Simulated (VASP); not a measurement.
Method: PBE GGA, VASP's PBE PAW potentials (set 64) (plane waves; VASP).

VASP input:

INCAR:
```
# general
SYSTEM=BeO
PREC  =Accurate
ENCUT =400
LREAL =.FALSE.
LASPH =.TRUE.

# electronic loop
EDIFF =1E-6
NELM  =100
ALGO  =Normal

# smearing
ISMEAR=0
SIGMA =0.2

# functional
GGA   =PE

# ions
IBRION=2
NSW   =50
ISIF  =3
EDIFFG=-0.01

# output
LWAVE =.FALSE.
LCHARG=.FALSE.
```

**POSCAR**
```
BeO
1
    2.7173110000     0.0000000000     0.0000000000
   -1.3586560000     2.3532610000     0.0000000000
    0.0000000000     0.0000000000     8.8957810000
Be O
4 4
Direct
  0.0000000000   0.0000000000   0.0000000000
  0.0000000000   0.0000000000   0.5000000000
  0.6666670000   0.3333330000   0.7501800000
  0.3333330000   0.6666670000   0.2501800000
  0.0000000000   0.0000000000   0.8121600000
  0.0000000000   0.0000000000   0.3121600000
  0.6666670000   0.3333330000   0.5632900000
  0.3333330000   0.6666670000   0.0632900000
```

File KPOINTS:
```
Automatic
0
Gamma
  14 14 4
0 0 0
```

POTCAR, in this order: Be O (PBE.64 set). Program: vasp_std.

### Question
What will the output report for the number of irreducible k-points (NKPTS), largest plane-wave count, number of space-group operations, FFT grid (NGX, NGY, NGZ)?

### Answer

number of irreducible k-points (NKPTS): 72
largest plane-wave count: 1062
number of space-group operations: 12
FFT grid (NGX, NGY, NGZ): 18 × 18 × 60

The structure was generated: BeO was put into an ordered model structure, which need not be its known phase. This run relaxes it. Symmetry was kept, so distortions that lower it aren't found. The run is one of a series of settings (EDIFFG = -0.01, IBRION = 2, ISIF = 3, NSW = 50 against the base run), some of them coarse on purpose.
